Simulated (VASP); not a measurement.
A convergence study with VASP on FeAl (CsCl type): one setting is varied, all else stays as given below, so the limit is that of these other settings.

```
AlFe
1.0
    2.91000     0.00000     0.00000
    0.00000     2.91000     0.00000
    0.00000     0.00000     2.91000
Al Fe
1 1
Cartesian
  1.45500   1.45500   1.45500
  0.00000   0.00000   0.00000
```

The numbers are results of PBE GGA, VASP's PBE PAW potentials (set 64) (plane waves; VASP), not measurements. The tightest run used: 550 eV cut-off, 18×18×18 Monkhorst-Pack mesh, first-order Methfessel-Paxton smearing of 0.10 eV, potentials Al Fe.

The reference is 18×18×18 mesh, which took about 10 core-seconds. Costs are core time on shared hosts, one run each; read them as rough ratios.

Problem. Of the settings 1×1×1 mesh; 2×2×2 mesh; 3×3×3 mesh; 4×4×4 mesh; 5×5×5 mesh; 6×6×6 mesh; 7×7×7 mesh; 8×8×8 mesh; 9×9×9 mesh; 10×10×10 mesh; 11×11×11 mesh; 12×12×12 mesh; 13×13×13 mesh; 14×14×14 mesh; 15×15×15 mesh; 16×16×16 mesh; 17×17×17 mesh; 18×18×18 mesh, which is the lowest that keeps the difference from the reference in E (eV/atom) within 0.01 from there on, and what does it cost?

Solution. 6×6×6 mesh; its cost over the reference is about 1/3.
```tsv
setting	difference in E (eV/atom)	cost over the reference
1×1×1 mesh	0.8853	about 1/2
2×2×2 mesh	0.0284	about 1/3
3×3×3 mesh	0.0459	about 1/2
4×4×4 mesh	0.0807	about 1/3
5×5×5 mesh	0.0347	about 1/2
6×6×6 mesh	0.0026	about 1/3
7×7×7 mesh	0.0062	about 1/2
8×8×8 mesh	0.0067	about 1/2
9×9×9 mesh	0.0073	within a factor of 2
10×10×10 mesh	0.0014	within a factor of 2
11×11×11 mesh	0.0014	within a factor of 2
12×12×12 mesh	0.0007	within a factor of 2
13×13×13 mesh	0.0007	within a factor of 2
14×14×14 mesh	0.0019	within a factor of 2
15×15×15 mesh	0.0016	within a factor of 2
16×16×16 mesh	0.0019	within a factor of 2
17×17×17 mesh	0.0010	within a factor of 2
18×18×18 mesh	0.0000	reference
```

Left out are rungs that failed or repeat a setting and relaxations that didn't move; long series are thinned to 24 rows.

The compound is FeAl in the CsCl type structure. The cell was not relaxed at this level. The run is not spin-polarised, so no magnetic state was tried. The electron count is odd and the run is not spin-polarised, which forces a metal.
